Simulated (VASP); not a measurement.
VASP runs on Dy (hcp) share one base input (PBE GGA, plane waves, VASP's PBE PAW potentials (set 64)) and change the settings named in each case.

KPOINTS:
```
Automatic mesh
0
Gamma
10 10 5
0 0 0
```

### INCAR
```
ALGO = Normal
EDIFF = 1E-7
ENCUT = 550
GGA = PE
ISIF = 2
ISMEAR = 1
LASPH = T
LCHARG = F
LMAXMIX = 6
LREAL = F
LWAVE = F
NELM = 100
PREC = Accurate
SIGMA = 0.1
SYSTEM = Dy
```

File POSCAR:
```
Dy
3.590
  0.5000000000  -0.8660253482   0.0000000000
  0.5000000000   0.8660253482   0.0000000000
  0.0000000000   0.0000000000   1.5738161560
Dy
2
Cart
  0.5000000000   0.2886756934   0.3934540390
  0.5000000000  -0.2886756934   1.1803621170
```

POTCAR, in this order: Dy_3 (PBE.64 set). Program: vasp_std.

```csv
change,electronic steps
base run,14
"NBANDS = 10, NEDOS = 601",14
"NBANDS = 11, NEDOS = 601",13
"NBANDS = 13, NEDOS = 601",14
"NBANDS = 17, NEDOS = 601",13
"NBANDS = 25, NEDOS = 601",13
"NBANDS = 41, NEDOS = 601",12
"NBANDS = 73, NEDOS = 601",12
"NBANDS = 137, NEDOS = 601",12
```
 The 4f electrons are frozen in the core of the lanthanide potential, so the 4f levels and their magnetism are missing, and the runs are not spin-polarised.

The compound is Dy in the hcp structure. The cell was not relaxed at this level.
